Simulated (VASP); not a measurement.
Here is the system:

```
CELL_PARAMETERS angstrom
      6.70621     0.00000     0.00000
      0.00000     2.73780     0.00000
      0.00000     0.00000    24.60834
ATOMIC_POSITIONS crystal
  Ir 0.67862 0.25000 0.33010
  Ir 0.00078 0.75000 0.35860
  Ir 0.33163 0.25000 0.38369
  Ir 0.66374 0.75000 0.42163
  Ir 0.00342 0.25000 0.45314
  Ir 0.33506 0.75000 0.48324
  Ir 0.66494 0.25000 0.51676
  Ir 0.99658 0.75000 0.54686
  Ir 0.33626 0.25000 0.57837
  Ir 0.66837 0.75000 0.61631
  Ir 0.99922 0.25000 0.64140
  Ir 0.32138 0.75000 0.66990
```

Calculation: PBE GGA, VASP's PBE PAW potentials (set 64) (plane waves; VASP). Run with PREC = Normal, 400 eV cut-off, 4×10×1 Γ-centred mesh, first-order Methfessel-Paxton smearing of 0.10 eV, potentials Ir.

Unless said otherwise, spin-orbit coupling is left out, though it shifts the bands of the heavy elements here.

Q: Predict the energy per atom (σ→0), band gap (on the k-mesh) with the smallest direct gap where there is one.

A: 
```
Item                                                        Result
------------------------  ----------------------------------------
band gap (on the k-mesh)  none (metal, semimetal or under 0.01 eV)
energy per atom (σ→0)                               -8.339 eV/atom
```

Only differences to runs with the same potentials and settings are physical.

The cell is a thin slab with vacuum, built from Ir (fcc): (211) face.
